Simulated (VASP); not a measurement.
Method: r2SCAN meta-GGA, VASP's PBE PAW potentials (set 64) (plane waves; VASP).

VASP input:

INCAR:
```
! general
SYSTEM   =  AlSb
PREC     =  Accurate
ENCUT    =  480   ! plane-wave cut-off (eV)
LREAL    =  F
LASPH    =  T

! electronic loop
EDIFF    =  1E-7   ! SCF stop (eV)
NELM     =  100   ! most electronic steps
ALGO     =  Normal   ! blocked Davidson
LMAXMIX  =  4   ! l cut-off of mixed one-centre charges
LMIXTAU  =  T

! smearing
ISMEAR   =  0   ! Gaussian
SIGMA    =  0.05

! functional
METAGGA  =  R2SCAN

! ions
ISIF     =  2

! output
LWAVE    =  F
LCHARG   =  F
```

POSCAR:
```
AlSb
3.0914160
  0.0000000000   0.9999998747   0.9999998747
  0.9999998747   0.0000000000   0.9999998747
  0.9999998747   0.9999998747   0.0000000000
Al Sb
1 1
Cart
  0.0000000000   0.0000000000   0.0000000000
  0.4999999374   0.5485213917   0.4999999374
```

**KPOINTS**
```
Automatic mesh
0
Gamma
8 8 8
0 0 0
```

POTCAR, in this order: Al Sb (PBE.64 set). Program: vasp_std.

Problem. Estimate the energy per atom (σ→0), largest force.

Solution. 
* **energy per atom (σ→0)**: -16.428 eV/atom
* **largest force**: 0.02326 Ha/bohr

OSZICAR:
```
...
DAV:  13    -0.328558679984E+02   -0.10899E-04   -0.11124E-04  1640   0.100E-01    0.877E-03
DAV:  14    -0.328558938405E+02   -0.25842E-04   -0.37424E-05  1552   0.641E-02    0.446E-03
DAV:  15    -0.328558958081E+02   -0.19675E-05   -0.10238E-06  2224   0.104E-02    0.421E-03
DAV:  16    -0.328558965356E+02   -0.72748E-06   -0.35941E-07  1656   0.423E-03    0.522E-04
DAV:  17    -0.328558966855E+02   -0.14995E-06   -0.29007E-07  1520   0.627E-03    0.514E-04
DAV:  18    -0.328558967881E+02   -0.10257E-06   -0.11504E-08   760   0.138E-03    0.181E-04
DAV:  19    -0.328558967757E+02    0.12346E-07   -0.33642E-09   760   0.653E-04
   1 F= -.32855897E+02 E0= -.32855897E+02  d E =-.576047E-13
```

The compound is AlSb in the zinc blende structure. This cell was strained or had an atom moved on purpose.
